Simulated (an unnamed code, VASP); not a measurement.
# Cross-check of SiTe2 between VASP and the unnamed code, part 2 of 2

One calculation is typed for both programs; each brings its own data sets. How far apart do they land? The cell is taken from a series of runs on this material, whose earlier steps may have relaxed, scaled, displaced or heated it; both programs get it as it stands.

VASP 6.6.1 and the unnamed code.

So far: Set-up; VASP: zone-centre phonons, PBE.

## 3. The unnamed code: zone-centre phonons, PBE

Level of this step: the unnamed code beside VASP: Kohn-Sham DFT, plane waves, PBE (unnamed code).

The unnamed code runs on its PAW soft_1 files.

The same cell, functional, mesh and smearing now go to the unnamed code, which takes its cutoff from its data sets.

Input file input.yaml:

```yaml
crystal:
  lattice:
    - [3.57804124, 0.0, 0.0]
    - [-1.78902062, 3.1606481018, 0.0]
    - [0.0, 0.0, 31.0]
  atoms:
    - { symbol: Si, position: [0.3363234268, 0.6726468536, 0.3225806452] }
    - { symbol: Te, position: [0.6651716199, 0.3303432398, 0.3836547597] }
    - { symbol: Te, position: [0.6651716199, 0.3303432398, 0.2615065307] }
  periodic: [true, true, false]
kpoints:
  mp_grid: { grid: [15, 15, 1] }
hamiltonian:
  xc: pbe
  pseudopotentials: { kind: paw, paw: { folder: soft_1 } }
scf:
  occupations: { method: methfessel_paxton, width: 0.2 }
output:
  eigenvalues: true
phonons:
  method: dfpt
```

On the command line:

```sh
dft run input.yaml --threads 4 --pin off --max-ram 16384MiB --backend cpu --events-out ev --progress --plain --runs-dir out
```

Numbers of over 12 decimals in the logs are rounded to 6 here.

What it wrote:

```text
Warning: crystal.symmetry: narrowed to the stabiliser of the run's FFT grids — unitary ops 4 → 2. A phonons.method: dfpt run fills in the rows of the dynamical matrix that it does not solve by its symmetry operations, which is exact only for operations that map its FFT grids onto themselves: filled in by any other, the frequencies could depend on the order in which like atoms are typed, or, by more than the grids' own error, on where the crystal sits among the grids' points. Excluded: 2 operations. The run can therefore solve more perturbations, solve them on more k-points, or both, and cost more. [rest of the remark cut]
Engine: dft, aarch64-unknown-linux-gnu
Pseudopotentials: kind: paw
Pseudopotential: Si, paw, valence charge 4, recommended cutoff 420 eV (normal), soft_1/Si.paw
Pseudopotential: Te, paw, valence charge 16, recommended cutoff 420 eV (normal), soft_1/Te.paw
Functional definition: PBE
  parameter kappa = 0.804
  parameter beta = 0.066725
  exchange = pbe_x(kappa = kappa, mu = beta*pi^2/3)
  correlation = pbe_c(beta = beta)
Crystal: 3 atoms, lattice volume = 350.577 Å³
Basis set: ecut = 420 eV, 6725 PW (Γ), exchange–correlation on 60×60×432 points (8 copies of the dense FFT grid, shifted against one another)
Bands: 22, of which v1, the nominal top of the filled ones, is band 18 counted from 1 (17 counted from 0)
Symmetry: 4 space group operations
k-points: 64 of 225 (irreducible under 2 space group operations, time reversal used)
Non-local potential: Si, projectors of the file, l = 0: 2, l = 1: 2, l = 2: 1
Non-local potential: Te, projectors of the file, l = 0: 2, l = 1: 2, l = 2: 2, l = 3: 1
PAW form: soft (Blöchl's): semilocal exchange-correlation on the pseudo side does not see the compensation charge
PAW one-centre angular grid: Si, 110 points (default); XC on 64 Gauss nodes
PAW one-centre angular grid: Te, 590 points (default); XC on 64 Gauss nodes
Initial density: superposition of atomic densities (neutral atoms: chi_scale 0, normalization atom)
Initial wavefunctions: pseudopotential atomic-orbital guess
Functional: x = pbe(κ = 0.804, μ = 0.219515), c = pbe(β = 0.066725)
iter 1 solved again at ethr=1.46e-3 eV; its pass at ethr=3.10e-3 eV (dr2=5.26e-1 eV) is discarded
SCF iter   1: F=—  HF=-14595.116331 eV  |F-HF|=—  |Δ(HF+E_count)|=         —  Δρ=8.34e-3  dr2=5.45e-1  ethr=1.46e-3  ⟨swp⟩=1.5  Hψ=13089  notcnv=0
preconditioner: auto → LDOS  [metal: Δε(μ)=0.056 eV  Ē_g=7.899 eV  σ=0.200 eV  W_gap=0.23  n_scr=18 (ndim 8)  ℏωp=7.9 eV  f_vac=0.732  D(μ)=1.57/eV (n_scr^D=8)  β→1.0]
SCF iter   2: F=—  HF=-14595.055932 eV  |F-HF|=—  |Δ(HF+E_count)|=   6.04e-2  S|Δr|=    0.00e0  Δρ=3.09e-3  dr2=1.70e-1  ethr=1.46e-3  ⟨swp⟩=4.0  Hψ=3252  notcnv=0  defer=3
SCF iter   3: F=—  HF=-14595.032329 eV  |F-HF|=—  |Δ(HF+E_count)|=   2.36e-2  S|Δr|=    0.00e0  Δρ=1.23e-3  dr2=1.50e-2  ethr=4.71e-4  ⟨swp⟩=3.5  Hψ=3420  notcnv=0  defer=7
SCF iter   4: F=—  HF=-14595.029531 eV  |F-HF|=—  |Δ(HF+E_count)|=   2.80e-3  S|Δr|=    0.00e0  Δρ=1.73e-4  dr2=2.57e-4  ethr=4.17e-5  ⟨swp⟩=3.8  Hψ=3069  notcnv=0  defer=7
SCF iter   5: F=—  HF=-14595.029567 eV  |F-HF|=—  |Δ(HF+E_count)|=   3.52e-5  S|Δr|=    0.00e0  Δρ=3.86e-5  dr2=7.19e-6  ethr=7.13e-7  ⟨swp⟩=3.5  Hψ=2912  notcnv=0  defer=7
SCF iter   6: F=—  HF=-14595.029572 eV  |F-HF|=—  |Δ(HF+E_count)|=   5.12e-6  S|Δr|=    0.00e0  Δρ=5.92e-6  dr2=1.48e-7  ethr=2.00e-8  ⟨swp⟩=3.9  Hψ=3424  notcnv=0  defer=7
SCF iter   7: F=—  HF=-14595.029568 eV  |F-HF|=—  |Δ(HF+E_count)|=   3.93e-6  S|Δr|=    0.00e0  Δρ=1.34e-6  dr2=5.78e-9  ethr=4.12e-10  ⟨swp⟩=3.2  Hψ=3043  notcnv=0  defer=7
SCF iter   8: F=—  HF=-14595.029568 eV  |F-HF|=—  |Δ(HF+E_count)|=   2.41e-8  S|Δr|=    0.00e0  Δρ=2.97e-7  dr2=2.24e-10  ethr=1.60e-11  ⟨swp⟩=3.1  Hψ=3102  notcnv=0  defer=7
SCF iter   9: F=—  HF=-14595.029568 eV  |F-HF|=—  |Δ(HF+E_count)|=   2.07e-9  S|Δr|=    0.00e0  Δρ=7.34e-8  dr2=1.97e-11  ethr=1.00e-12  ⟨swp⟩=3.3  Hψ=3078  notcnv=0  defer=7
SCF iter  10: F=-14595.029568 eV  HF=-14595.029568 eV  |F-HF|=7.64e-11  |Δ(HF+E_count)|=  5.71e-10  S|Δr|=    0.00e0  Δρ=2.24e-8  dr2=1.84e-12  ethr=1.00e-12  ⟨swp⟩=15.5  Hψ=11559  notcnv=0
SCF 1 converged in 10 iterations: F = -14595.029568 eV  dr2 = 1.84e-12
  greatest PAW one-centre occupation: 0.998 electrons in one spin orbital (limit 2), on the Te atom at site 2 (counted from 0), in its partial waves of l = 2
DFPT response loops at Γ: preconditioner auto → none (partly filled bands, converged f_vac=0.736); β = 0.50; Broyden in place of MSR1
SCF converged after 10 iterations
Stability not checked: this state was not tested for a lower state beside it, because cold or Methfessel-Paxton smearing, or corrected tetrahedra, fill the levels in a way that the test cannot read (fill_not_monotonic; see scf.lower_state_search)
Free energy (F): -14595.029568 eV
Harris-Foulkes:  -14595.029568 eV  (|F-HF|=7.64e-11)
Internal energy: -14595.032778 eV  (E = F + TS)
E sigma→0 (E₀):  -14595.030370 eV
Entropy (-TS):   0.003210 eV (1.070 meV/atom)
Fermi energy:    -4.943825 eV
--- Per-component energies (eV) ---
  E_band       = -992.454124
  E_kinetic    = 382.213253
  E_local      = -61512.687784  (includes V_loc(G=0)·N_el)
  E_nonlocal   = 152.310004
  E_hartree    = 30512.467506
  E_xc         = -300.593948
  E_vxc        = -250.380120  (∫ρ·V_xc dr)
  E_paw        = -9850.962582  (= ΣΔE_a)
  E_vpaw       = -788.844768  (= ΣTr[D̂ρ^β])
  E_aug_tail   = 0.000217  (compensation charges beyond the density's cutoff)
  E_ewald      = 26022.220556
  E_smearing   = 0.003210  (= −TS)
  E_closure    = 0.000000  (closes the sum)
  Σ components = -14595.029568   (vs F -14595.029568, Δ=0.00e0)
--- Band table (eV; the first three rows and the last of 64) ---
  k-point 0: bands = [... 14 lower, -4.6375, -4.3746, -3.7266, -3.4311, -3.2360, -1.5030 (-1.5030°), -1.4378, -0.8920]
  k-point 1: bands = [... 14 lower, -5.3609, -4.5298, -3.9369, -3.3783, -3.3356, -1.6541 (-1.6541°), -1.2906, -0.7349]
  k-point 2: bands = [... 14 lower, -6.5298, -4.9920, -4.8942, -3.5945, -3.2088, -1.9894, -0.9830, -0.4846]
  k-point 63: bands = [... 14 lower, -8.7998, -8.3559, -6.6856, -5.7693, -4.8004, -2.6792, -0.8735, -0.7635]
  ° read free of the cell's end (the report's vacuum.weakly_bound_levels)
--- Phonons (Γ-DFPT): 9 representative perturbations + reference, on 64 of 225 k-points (Σ response iterations 33) ---
  ASR residual: 3.138e-5 → 0.000e0 eV/Å²; symmetrization residual: 1.064e-5 eV/Å²
  The last average, over the group as it would stand without the narrowing to the FFT grids, took up to 5.209e-6 eV/Å² of the zone centre's force constants
  ASR residual per site (eV/Å²): 3.14e-5 1.71e-5 1.46e-5
  Γ frequencies (cm⁻¹): 0.00 0.00 0.00 46.15 49.04 117.89 140.73 153.27 154.42
  non-analytic LO–TO correction: not included (Born effective charges unavailable; polar crystals: no LO–TO splitting at Γ)
```

It took 1.9 min on 4 threads of Arm Neoverse V2, shared host; peak memory 1.9 GiB.

## 4. Side by side

Known differences besides the potentials themselves: the unnamed code cuts the interaction across the vacuum, VASP repeats the sheet without a dipole correction; the data sets hold 36 valence electrons in the unnamed code (on its PAW soft_1 files) and 16 in VASP; the cutoff is 420 eV in the unnamed code and 500 eV in VASP. Total energies have different zeros and are not compared.

The two programs side by side:

```
             quantity  unnamed  VASP  difference
optical mode 1 (cm⁻¹)    46.1   46.1         0.0
optical mode 2 (cm⁻¹)    49.0   49.1        -0.1
optical mode 3 (cm⁻¹)   117.9  118.3     -0.36 %
optical mode 4 (cm⁻¹)   140.7  143.3     -1.80 %
optical mode 5 (cm⁻¹)   153.3  154.7     -0.95 %
optical mode 6 (cm⁻¹)   154.4  155.7     -0.81 %
```

Modes are paired by rising frequency, not by their patterns, so a pair may set unlike modes beside each other; they are those without the splitting of longitudinal modes. Where the cell holds vacuum, a pressure given here is an average over it and none of the material.

## 5. What came out

```json
{
  "r.m.s. difference of the optical zone-centre modes, each program's sorted by frequency (zone-centre phonons, PBE)": "1.3 cm⁻¹",
  "difference in optical mode 4 (zone-centre phonons, PBE)": "-1.8 %"
}
```

What this shows: The r.m.s. difference of the optical zone-centre modes, each program's sorted by frequency is 1.3 cm⁻¹ (zone-centre phonons, PBE). The data sets hold unlike numbers of valence electrons (36 in the unnamed code and 16 in VASP), so part of the differences may come from the potentials. Among the rows given in per cent, the largest difference of the zone-centre phonons, PBE pair is in optical mode 4, -1.8 %. How closely two codes agree says nothing of how well the functional describes the real material.

[Lines on the potential files, build, host, timing and source positions are cut from VASP's logs without a mark.]

[Logs are printed without paths, hosts, clocks, repeated set-up lines and the standing remarks that a program may print on its own settings, such as how far it seeks lower states.]

[Hosts, paths, dates, database ids (printed as entryN), source tags and the programs' standing remarks are cut or masked in the printed files.]

[VASP runs that did not converge can be left out without a line of their own.]
